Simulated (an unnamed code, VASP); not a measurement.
# IrPt (Ir-Pt stack, (111) layers) in two plane-wave programs

Aim: how closely do two programs agree when they are given the same cell, functional and k mesh? The cell is taken from a series of runs on this material, whose earlier steps may have relaxed, scaled, displaced or heated it; both programs get it as it stands.

Program: the unnamed code. Level of theory: plane waves, with VASP 6.6.1 beside it; PBEsol. Results are calculated unless marked as measured.

### 1. The structure

The cell holds 2 atoms: 1 Ir and 1 Pt. Its edges and angles: a = 2.635 Å, b = 2.635 Å, c = 28.326 Å, α = 90.0°, β = 90.0°, γ = 120.0°. It derives from IrPt. Vacuum lies along c.

### 2. VASP: zone-centre phonons, PBEsol

Second derivatives magnify differences that forces hide, and they need a tight electronic threshold.

Lines of VASP's logs that name or quote its potential files are left out.

File INCAR:

```
SYSTEM = IrPt
PREC = Accurate
ENCUT = 500
EDIFF = 1E-08
NELM = 120
ISMEAR = 1
SIGMA = 0.2
LREAL = .FALSE.
ALGO = Normal
GGA = PS
NBANDS = 15
LASPH = .TRUE.
LORBIT = 11
LWAVE = .FALSE.
LCHARG = .FALSE.
ISIF = 2
IBRION = 8
GGA_COMPAT = .FALSE.
NELMDL = -8
```

File POSCAR:

```
IrPt
1.0
    2.6345420663      0.0000000000      0.0000000000
   -1.3172710331      2.2815803567      0.0000000000
    0.0000000000      0.0000000000     28.3264248055
Ir Pt
1 1
Direct
    0.0000000000      0.0000000000      0.1936325372
    0.3333333333      0.6666666667      0.2745949250
```

File KPOINTS:

```
Automatic mesh
0
Gamma
9 9 1
0 0 0
```

PAW data sets: Ir and Pt (PBE family, release 64).

Launch:

```
$ mpirun -np 1 vasp_std
```

Numbers of over 12 decimals in the logs are rounded to 6 here.

Output:

```text
[banner, memory and clock lines left out]
running    1 mpi-ranks, on    1 nodes
 distrk:  each k-point on    1 cores,    1 groups
 distr:  one band on    1 cores,    1 groups

 POSCAR found type information on POSCAR IrPt
 POSCAR found :  2 types and       2 ions
|                                                                             |
|               ----> ADVICE to this user running VASP <----                  |
|                                                                             |
|     You enforced a specific xc type in the INCAR file but a different       |
|     [... a line on the potential file left out ...]
|     I HOPE YOU KNOW WHAT YOU ARE DOING!                                     |
|                                                                             |

 LDA part: xc-table for (Slater+PW92), standard interpolation
 POSCAR, INCAR and KPOINTS ok, starting setup
 FFT: planning ... GRIDC
 FFT: planning ... GRID_SOFT
 FFT: planning ... GRID
 WAVECAR not read
 entering main loop
       N       E                     dE             d eps       ncg     rms          rms(c)
DAV:   1     0.141092785222E+03    0.14109E+03   -0.63499E+03   360   0.899E+02
DAV:   2    -0.633839309085E+01   -0.14743E+03   -0.13613E+03   498   0.230E+02
DAV:   3    -0.158134709190E+02   -0.94751E+01   -0.85677E+01   459   0.581E+01
DAV:   4    -0.159821443537E+02   -0.16867E+00   -0.16807E+00   445   0.872E+00
DAV:   5    -0.159859519752E+02   -0.38076E-02   -0.38067E-02   506   0.130E+00
DAV:   6    -0.159860752448E+02   -0.12327E-03   -0.12327E-03   495   0.196E-01
DAV:   7    -0.159860784847E+02   -0.32398E-05   -0.32398E-05   498   0.278E-02
DAV:   8    -0.159860786568E+02   -0.17214E-06   -0.17205E-06   516   0.576E-03    0.185E+01
DAV:   9    -0.150959128304E+02    0.89017E+00   -0.21776E+00   423   0.134E+01    0.923E+00
DAV:  10    -0.158317489282E+02   -0.73584E+00   -0.65276E+00   518   0.230E+01    0.866E+00
DAV:  11    -0.151435990660E+02    0.68815E+00   -0.10958E+01   482   0.271E+01    0.536E+00
DAV:  12    -0.149986218663E+02    0.14498E+00   -0.27894E-01   418   0.508E+00    0.184E+00
DAV:  13    -0.149625845942E+02    0.36037E-01   -0.92226E-02   501   0.316E+00    0.811E-01
DAV:  14    -0.149623815342E+02    0.20306E-03   -0.46320E-03   440   0.600E-01    0.728E-01
[...]
DAV:  26    -0.149597771997E+02   -0.25578E-05   -0.91706E-08   397   0.144E-03    0.591E-04
DAV:  27    -0.149597778149E+02   -0.61518E-06   -0.10632E-08   343   0.658E-04    0.282E-04
DAV:  28    -0.149597783638E+02   -0.54888E-06   -0.10612E-08   337   0.449E-04    0.217E-04
DAV:  29    -0.149597785775E+02   -0.21376E-06   -0.27947E-09   342   0.271E-04    0.810E-05
DAV:  30    -0.149597787649E+02   -0.18732E-06   -0.30364E-09   279   0.171E-04    0.408E-05
DAV:  31    -0.149597787952E+02   -0.30329E-07   -0.22814E-10   327   0.832E-05    0.286E-05
DAV:  32    -0.149597788262E+02   -0.31010E-07   -0.35104E-10   299   0.684E-05    0.155E-05
DAV:  33    -0.149597788337E+02   -0.75377E-08   -0.81070E-11   320   0.487E-05
   1 F= -.14959779E+02 E0= -.14961395E+02  d E =0.484966E-02
 Linear response reoptimize wavefunctions to high precision
DAV:   1    -0.149597788368E+02   -0.30927E-08   -0.98965E-12   292   0.275E-05
DAV:   2    -0.149597788368E+02   -0.16371E-10    0.62418E-12   341   0.107E-05
 Linear response DOF=           4
 Linear response progress:
  Degree of freedom:   1/  4
       N       E                     dE             d eps       ncg     rms          rms(c)
RMM:   1    -0.167428289291E+00   -0.16743E+00   -0.14333E-01  2100   0.278E+00
RMM:   2    -0.166252576248E+00    0.11757E-02   -0.52936E-03  1820   0.579E-01    0.128E-01
RMM:   3    -0.165423968459E+00    0.82861E-03   -0.36725E-04  1845   0.142E-01    0.715E-02
RMM:   4    -0.164787750928E+00    0.63622E-03   -0.66850E-04  1924   0.159E-01    0.136E-02
RMM:   5    -0.164782394080E+00    0.53568E-05   -0.20013E-05  1975   0.393E-02    0.101E-02
RMM:   6    -0.164712930596E+00    0.69463E-04   -0.15982E-06  1991   0.991E-03    0.113E-02
RMM:   7    -0.164680572978E+00    0.32358E-04   -0.15211E-06  2058   0.916E-03    0.327E-03
RMM:   8    -0.164677280065E+00    0.32929E-05   -0.21700E-07  2078   0.323E-03    0.727E-04
RMM:   9    -0.164680440408E+00   -0.31603E-05   -0.68463E-09  2100   0.685E-04    0.306E-04
RMM:  10    -0.164682579579E+00   -0.21392E-05   -0.13160E-09  2099   0.231E-04    0.982E-05
RMM:  11    -0.164682372157E+00    0.20742E-06   -0.23009E-09  2116   0.107E-04    0.371E-05
RMM:  12    -0.164682157426E+00    0.21473E-06   -0.59008E-09  2135   0.452E-05    0.105E-05
RMM:  13    -0.164682107399E+00    0.50027E-07   -0.15129E-09  2157   0.988E-06    0.303E-06
RMM:  14    -0.164682110197E+00   -0.27982E-08   -0.12158E-09  1912   0.471E-06    0.951E-07
 first order change of Fermi-energy  -0.41098E-03
 force on displaced ion       1 direction 1 :  -1.456   0.001  -0.000
 Linear response progress:
  Degree of freedom:   2/  4
       N       E                     dE             d eps       ncg     rms          rms(c)
RMM:   1    -0.268768308910E+00   -0.26877E+00   -0.16916E-01   606   0.281E+00
RMM:   2    -0.265655700538E+00    0.31126E-02   -0.41939E-03   525   0.610E-01    0.307E-01
RMM:   3    -0.265916623750E+00   -0.26092E-03   -0.81096E-04   576   0.204E-01    0.266E-01
RMM:   4    -0.266115857835E+00   -0.19923E-03   -0.96723E-04   568   0.229E-01    0.263E-01
RMM:   5    -0.265920895622E+00    0.19496E-03   -0.68778E-04   589   0.192E-01    0.213E-02
RMM:   6    -0.265883498964E+00    0.37397E-04   -0.50465E-05   581   0.535E-02    0.920E-03
RMM:   7    -0.265822851984E+00    0.60647E-04   -0.27689E-06   590   0.130E-02    0.388E-03
RMM:   8    -0.265797070439E+00    0.25782E-04   -0.41321E-07   597   0.442E-03    0.174E-03
RMM:   9    -0.265793501418E+00    0.35690E-05   -0.39085E-08   606   0.141E-03    0.552E-04
RMM:  10    -0.265791624025E+00    0.18774E-05   -0.85806E-09   597   0.442E-04    0.168E-04
RMM:  11    -0.265791562809E+00    0.61216E-07   -0.69095E-09   599   0.292E-04    0.105E-04
RMM:  12    -0.265793468140E+00   -0.19053E-05   -0.12944E-08   634   0.293E-04    0.708E-05
RMM:  13    -0.265793913938E+00   -0.44580E-06   -0.74480E-09   634   0.207E-04    0.306E-05
RMM:  14    -0.265793803477E+00    0.11046E-06   -0.16112E-09   637   0.905E-05    0.240E-05
RMM:  15    -0.265793915201E+00   -0.11172E-06   -0.18141E-09   657   0.687E-05    0.852E-06
RMM:  16    -0.265793942648E+00   -0.27446E-07   -0.14226E-09   651   0.393E-05    0.591E-06
RMM:  17    -0.265793954213E+00   -0.11565E-07   -0.41971E-10   665   0.393E-05    0.248E-06
RMM:  18    -0.265793938296E+00    0.15916E-07    0.64824E-10   612   0.129E-05    0.194E-06
RMM:  19    -0.265793953163E+00   -0.14866E-07   -0.13690E-09   590   0.160E-05    0.647E-07
RMM:  20    -0.265793955147E+00   -0.19839E-08   -0.99386E-10   547   0.684E-06    0.466E-07
 first order change of Fermi-energy   0.64425E+00
 force on displaced ion       1 direction 3 :   0.000  -0.000  -8.632
 Linear response progress:
  Degree of freedom:   3/  4
       N       E                     dE             d eps       ncg     rms          rms(c)
RMM:   1    -0.223639966175E+00   -0.22364E+00   -0.22998E-01  2062   0.341E+00
RMM:   2    -0.221440743141E+00    0.21992E-02   -0.47742E-03  1856   0.603E-01    0.125E-01
RMM:   3    -0.220640041294E+00    0.80070E-03   -0.34513E-04  1894   0.144E-01    0.686E-02
RMM:   4    -0.220019223733E+00    0.62082E-03   -0.69660E-04  1961   0.155E-01    0.164E-02
RMM:   5    -0.220002227564E+00    0.16996E-04   -0.11241E-05  1986   0.335E-02    0.115E-02
RMM:   6    -0.219882324546E+00    0.11990E-03   -0.39200E-06  2053   0.139E-02    0.784E-03
RMM:   7    -0.219871579759E+00    0.10745E-04   -0.82919E-07  2037   0.644E-03    0.218E-03
RMM:   8    -0.219870609064E+00    0.97069E-06   -0.54101E-08  2082   0.177E-03    0.441E-04
RMM:   9    -0.219872725301E+00   -0.21162E-05   -0.18429E-08  2119   0.603E-04    0.128E-04
RMM:  10    -0.219872858183E+00   -0.13288E-06   -0.16764E-08  2121   0.149E-04    0.602E-05
RMM:  11    -0.219872514232E+00    0.34395E-06   -0.17369E-08  2137   0.630E-05    0.167E-05
RMM:  12    -0.219872356056E+00    0.15818E-06   -0.66501E-09  2117   0.379E-05    0.532E-06
RMM:  13    -0.219872370935E+00   -0.14878E-07    0.26773E-08  2148   0.146E-05    0.142E-06
RMM:  14    -0.219872378026E+00   -0.70913E-08   -0.54762E-09  1974   0.586E-06    0.886E-07
 first order change of Fermi-energy   0.10862E-02
 force on displaced ion       2 direction 1 :  -1.451   0.001  -0.001
 Linear response progress:
  Degree of freedom:   4/  4
       N       E                     dE             d eps       ncg     rms          rms(c)
RMM:   1    -0.340054823419E+00   -0.34005E+00   -0.25875E-01   631   0.375E+00
RMM:   2    -0.336941405592E+00    0.31134E-02   -0.83376E-03   554   0.722E-01    0.329E-01
RMM:   3    -0.338090897343E+00   -0.11495E-02   -0.18179E-03   564   0.319E-01    0.396E-01
RMM:   4    -0.336865190472E+00    0.12257E-02   -0.12910E-03   568   0.275E-01    0.201E-01
RMM:   5    -0.337358158892E+00   -0.49297E-03   -0.70182E-04   587   0.188E-01    0.817E-02
RMM:   6    -0.337195370662E+00    0.16279E-03   -0.10759E-04   564   0.762E-02    0.114E-02
RMM:   7    -0.337086464601E+00    0.10891E-03   -0.43406E-06   599   0.151E-02    0.565E-03
RMM:   8    -0.337043634263E+00    0.42830E-04   -0.17792E-06   589   0.818E-03    0.119E-03
RMM:   9    -0.337043776678E+00   -0.14242E-06   -0.13579E-07   529   0.333E-03    0.513E-04
RMM:  10    -0.337041956003E+00    0.18207E-05   -0.17484E-08   610   0.883E-04    0.332E-04
RMM:  11    -0.337040308290E+00    0.16477E-05   -0.21884E-08   609   0.845E-04    0.209E-04
RMM:  12    -0.337042235746E+00   -0.19275E-05   -0.61723E-09   618   0.380E-04    0.823E-05
RMM:  13    -0.337043292562E+00   -0.10568E-05   -0.43034E-09   631   0.271E-04    0.849E-05
RMM:  14    -0.337045249320E+00   -0.19568E-05   -0.98266E-09   633   0.242E-04    0.421E-05
RMM:  15    -0.337045241541E+00    0.77787E-08   -0.12866E-09   627   0.119E-04    0.140E-05
 first order change of Fermi-energy  -0.64715E+00
 force on displaced ion       2 direction 3 :  -0.000  -0.000  -8.633
 Linear response finished
```

OUTCAR, selected parts (step 2):

```text
ion  position               nearest neighbor table
   1  0.000  0.000  0.194-   2 2.75   2 2.75   2 2.75
   2  0.333  0.667  0.275-   1 2.75   1 2.75   1 2.75

  LATTYP: Found a hexagonal cell.
 ALAT       =     2.6345420663
 C/A-ratio  =    10.7519349066

 Subroutine GETGRP returns: Found  6 space group operations
 (whereof  6 operations were pure point group operations)

The static configuration has the point symmetry C_3v.

 Found     12 irreducible k-points:

   k-points           NKPTS =     12   k-points in BZ     NKDIM =     12   number of bands    NBANDS=     15

   dimension x,y,z NGX =    20 NGY =   20 NGZ =  210
   dimension x,y,z NGXF=    40 NGYF=   40 NGZF=  420

   ENCUT  =  500.0 eV  36.75 Ry    6.06 a.u.   4.80  4.80 51.65*2*pi/ulx,y,z

   NELECT =      19.0000    total number of electrons

 k-points in reciprocal lattice and weights: Automatic mesh
   0.00000000  0.00000000  0.00000000       0.012
   0.11111111 -0.00000000  0.00000000       0.074
   0.22222222 -0.00000000  0.00000000       0.074
   0.33333333 -0.00000000  0.00000000       0.074
   0.44444444 -0.00000000  0.00000000       0.074
   0.11111111  0.11111111  0.00000000       0.074
   0.22222222  0.11111111  0.00000000       0.148
   0.33333333  0.11111111  0.00000000       0.148
   0.44444444  0.11111111  0.00000000       0.074
   0.22222222  0.22222222  0.00000000       0.074
   0.33333333  0.22222222  0.00000000       0.148
   0.33333333  0.33333333  0.00000000       0.025

 average (electrostatic) potential at core
       1 -61.1073       2 -76.8502

  Total        0.0323246      0.0323246     -0.0150449      0.0000000      0.0000000      0.0000000
  in kB        0.3041661      0.3041661     -0.1415689      0.0000000      0.0000000      0.0000000
  external PRESSURE =       0.1555878 kB  Pullay stress =       0.0000000 kB

  energy-cutoff  :      500.00
  volume of cell :      170.27
      direct lattice vectors                 reciprocal lattice vectors
     2.634542066  0.000000000  0.000000000     0.379572607  0.219146347  0.000000000
    -1.317271033  2.281580357  0.000000000     0.000000000  0.438292694  0.000000000
     0.000000000  0.000000000 28.326424806     0.000000000  0.000000000  0.035302726

 POSITION                                       TOTAL-FORCE (eV/Angst)
 -----------------------------------------------------------------------------------
      0.00000      0.00000      5.48492        -0.000000     -0.000000     -0.003221
     -0.00000      1.52105      7.77829         0.000000      0.000000      0.003221
 -----------------------------------------------------------------------------------
    total drift:                               -0.000000     -0.000000     -0.000059

 Eigenvectors and eigenvalues of the dynamical matrix
 ----------------------------------------------------

   1 f  =    4.668072 THz    29.330360 2PiTHz  155.710112 cm-1    19.305585 meV
             X         Y         Z           dx          dy          dz
      0.000000  0.000000  5.484918     0.000000    0.000000    0.709689
     -0.000000  1.521054  7.778292    -0.000000   -0.000000   -0.704515

   2 f  =    1.915275 THz    12.034028 2PiTHz   63.886697 cm-1     7.920937 meV
             X         Y         Z           dx          dy          dz
      0.000000  0.000000  5.484918     0.662027    0.257511    0.000000
     -0.000000  1.521054  7.778292    -0.655975   -0.255157    0.000000

   3 f  =    1.915275 THz    12.034028 2PiTHz   63.886697 cm-1     7.920937 meV
             X         Y         Z           dx          dy          dz
      0.000000  0.000000  5.484918     0.257511   -0.662027   -0.000000
     -0.000000  1.521054  7.778292    -0.255157    0.655975   -0.000000

   4 f/i=    0.000157 THz     0.000984 2PiTHz    0.005226 cm-1     0.000648 meV
             X         Y         Z           dx          dy          dz
      0.000000  0.000000  5.484918     0.000000    0.000000   -0.704515
     -0.000000  1.521054  7.778292     0.000000    0.000000   -0.709689

   5 f/i=    0.001723 THz     0.010827 2PiTHz    0.057478 cm-1     0.007126 meV
             X         Y         Z           dx          dy          dz
      0.000000  0.000000  5.484918    -0.700726   -0.066264   -0.000000
     -0.000000  1.521054  7.778292    -0.707191   -0.066875   -0.000000

   6 f/i=    0.001723 THz     0.010827 2PiTHz    0.057478 cm-1     0.007126 meV
             X         Y         Z           dx          dy          dz
      0.000000  0.000000  5.484918    -0.066264    0.700726    0.000000
     -0.000000  1.521054  7.778292    -0.066875    0.707191    0.000000

 ELASTIC MODULI CONTR FROM IONIC RELAXATION (kBar)
 Direction    XX          YY          ZZ          XY          YZ          ZX
 --------------------------------------------------------------------------------
 XX         -75.8766    -69.4419   -176.1387     -0.0000     14.6837      0.0000
 YY         -69.4419    -75.8766   -176.1387     -0.0000    -14.6837     -0.0000
 ZZ        -176.1387   -176.1387   -426.9910     -0.0000      0.0000     -0.0000
 XY          -0.0000     -0.0000     -0.0000     -3.2173     -0.0000      1.5708
 YZ          14.6837    -14.6837      0.0000     -0.0000    -67.0151     -0.0000
 ZX           0.0000     -0.0000     -0.0000      1.5708     -0.0000     -0.7669
 --------------------------------------------------------------------------------
```

This run has no spin polarisation. Its electron count is odd, so without a moment it is a metal by construction.

(Continued in part 2 of 2.)

[Lines on the potential files, build, host, timing and source positions are cut from VASP's logs without a mark.]

[Logs are printed without paths, hosts, clocks, repeated set-up lines and the standing remarks that a program may print on its own settings, such as how far it seeks lower states.]

[Hosts, paths, dates, database ids (printed as entryN), source tags and the programs' standing remarks are cut or masked in the printed files.]

[VASP runs that did not converge can be left out without a line of their own.]
